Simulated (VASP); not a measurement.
Na2S (antifluorite): the band gap from VASP (plane waves, PAW) at several levels of theory. Gaps are without spin-orbit coupling. Each level names its cell: its own relaxed one, PBE's, or the starting one. A gap is the smallest over the k-mesh and a band path; hybrids may have named points in place of the path, and GW has the mesh alone.

| level | band gap (eV) |
|---|---|
| PBEsol (own cell) | 2.43 |
| RPBE (own cell) | 2.51 |
| AM05 (own cell) | 2.52 |
| PBE-D3(BJ) (own cell) | 2.65 |
| PBE-D4 (own cell) | 2.51 |
| optB88-vdW (own cell) | 2.49 |
| rev-vdW-DF2 (own cell) | 2.43 |
| revTPSS (own cell) | 2.64 |
| SCAN (own cell) | 3.11 |
| r2SCAN (own cell) | 3.11 |
| r2SCAN+rVV10 (own cell) | 3.07 |
| HSE06 (PBE cell) | 3.45 |

The cell of the PBEsol (own cell) run:

Na2S is modelled in the cubic space group Fm-3m (No. 225), the anti-fluorite structure, Pearson symbol cF12. Cell: a = b = c = 6.499 Å, α = β = γ = 90.00°. Na on 8c is coordinated by 4 S at 2.814 Å (tetrahedral). S on 4a sees 8 Na at 2.814 Å (cubic). (Neighbours: up to the widest gap in distance over summed covalent radii, below 1.35, at either atom; cation-cation and far metal-metal contacts left out.)
(The calculation used a cell of 3 atoms; values per cell refer to that cell.)

Only levels that ran to the end are used. Left out are those held back, those with too coarse a band path, GW runs whose mesh misses a band edge, hybrids' fits of cells that aren't cubic and levels without matching references; a question may draw on a part of the rest.

The compound is Na2S in the antifluorite structure.
